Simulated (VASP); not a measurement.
A convergence study with VASP on MnAs (NiAs type): one setting is varied, all else stays as given below, so the limit is that of these other settings.

```
CELL_PARAMETERS angstrom
      1.86000    -3.22161     0.00000
      1.86000     3.22161     0.00000
      0.00000     0.00000     5.70000
ATOMIC_POSITIONS crystal
  Mn 0.00000 0.00000 0.50000
  Mn 0.00000 0.00000 0.00000
  As 0.33333 0.66667 0.25000
  As 0.66667 0.33333 0.75000
```
Starting moments (μB, in the order of the record's atoms Mn Mn As As): 3.6 3.6 0.0 0.0.

All values below come from PBE GGA, VASP's PBE PAW potentials (set 64) (plane waves; VASP). The tightest run used: 550 eV cut-off, 19×19×10 Γ-centred mesh, tetrahedra with Blöchl corrections, potentials Mn_pv As.

The moments were started parallel, and other spin orders were not tried in this run.

| setting | E (eV/atom) | pressure (GPa) | moment (μB) | irreducible k-points |
|---|---|---|---|---|
| 3×3×2 mesh | -7.0361 | -5.98 | 6.038 | 6 |
| 4×4×2 mesh | -7.0541 | -4.27 | 6.296 | 8 |
| 5×5×3 mesh | -7.0520 | -4.28 | 6.292 | 10 |
| 6×6×3 mesh | -7.0450 | -4.44 | 6.166 | 14 |

These are the cheaper rows. Estimate the results at 19×19×10 mesh, and how far the last row shown lies from them.

| quantity | tightest run | last row shown is off by |
|---|---|---|
| E (eV/atom) | -7.0533 | 0.0083 |
| pressure (GPa) | -3.79 | -0.65 |
| moment (μB) | 6.312 | -0.146 |

The compound is MnAs in the NiAs type structure. The cell was not relaxed at this level.
